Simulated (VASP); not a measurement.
Here is a VASP 6.6.1 calculation.

INCAR

```
SYSTEM = CsNbCl2
PREC = Accurate
ENCUT = 520
EDIFF = 1E-7
ISMEAR = 0
SIGMA = 0.1
LREAL = .FALSE.
LASPH = .TRUE.
NELM = 100
ALGO = Fast
ISIF = 2
LWAVE = .FALSE.
LCHARG = .FALSE.
GGA = PE
NBANDS = 26
```

KPOINTS

```
Automatic mesh
0
G
  6 6 2
  0 0 0
```

POSCAR

```
CsNbCl2
1.0
    3.3308686763      0.0000000000      0.0000000000
    0.0000000000      3.3308686763      0.0000000000
    0.0000000000      0.0000000000      8.4864917374
Cs Nb Cl
1 1 2
Direct
    0.5000000000      0.5000000000      0.5000000000
    0.5000000000      0.5000000000      0.0000000000
    0.0000000000      0.0000000000      0.8246140037
    0.0000000000      0.0000000000      0.1753859963
```

Potentials or basis: VASP PAW PBE potentials, release 64 (Cs_sv, Nb_sv, Cl).

Command:

```bash
$ cat potpaw_PBE.64/Cs_sv/POTCAR potpaw_PBE.64/Nb_sv/POTCAR potpaw_PBE.64/Cl/POTCAR > POTCAR
$ mpirun -np 1 vasp_std > vasp.out
```

What does it give for the band gap on the k mesh?

None (metal or under the smearing width).

Predict the pressure.

0.1 GPa.

Forces on the atoms (eV/Å):
```
Cs   0.000  0.000  0.000
Nb   0.000  0.000  0.000
Cl   0.000  0.000  0.006
Cl   0.000  0.000 -0.006
```

Caveat: the k mesh is coarse (spacing up to 0.37 Å⁻¹), so the values aren't converged. Spin-orbit coupling is left out, which matters for the levels of Cs.

Run time: the PBE single point behind this (4 atoms in its input) took 54 s on one MPI rank of AMD EPYC 9R45 (Zen 5). The host was shared, so the time is rough.
